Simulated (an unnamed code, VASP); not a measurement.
## SiCF2 in VASP and in the unnamed code

```
C Si F
1.0
     3.15338    0.00000    0.00000
    -1.57669    2.73091    0.00000
     0.00000    0.00000   24.71190
C Si F
2 2 4
Cartesian
  0.0000 1.8206 6.6720
  -2.1023 3.6412 12.7480
  1.5767 0.9103 6.1018
  -0.5256 2.7309 12.1777
  0.0000 1.8206 8.1060
  1.5767 0.9103 4.5000
  -2.1023 3.6412 14.1819
  -0.5256 2.7309 10.5760
```

Alike in both runs: task single point; functional PBE; dispersion D3(BJ); k mesh 9 × 9 × 1; occupations gaussian, width 0.05 eV; no spin polarisation.

|  | VASP | unnamed code |
| --- | --- | --- |
| version | VASP 6.6.1 | unnamed code |
| potentials or method | VASP PAW PBE potentials, release 64 (C, Si, F) | scalar-relativistic, plane waves, PAW |
| plane-wave cutoff (eV) | 520 | 420 |
| valence electrons in the cell | 44 | 44 |

```tsv
	VASP	unnamed code	unnamed code less VASP
gap on the k mesh at the Fermi level (eV)	1.77	1.80	+0.026
least direct gap on the mesh (eV)	1.77	1.80	+0.026
rms of the force components (eV/Å)	0.133	0.025	-0.1080
```

One of these differences is far larger than is usual between the two programs; its cause wasn't traced.

Run times:

- unnamed code: 31 s of wall time on 1 thread of an Arm Neoverse V1, started by `dft run input.yaml --threads 1 --pin off --max-ram 3072MiB --backend cpu --events-out ev --progress --plain --runs-dir out`.

Each run was timed once on a host shared with other jobs, which can slow it. A time includes anything else that the run computed. The unnamed code was a development build.
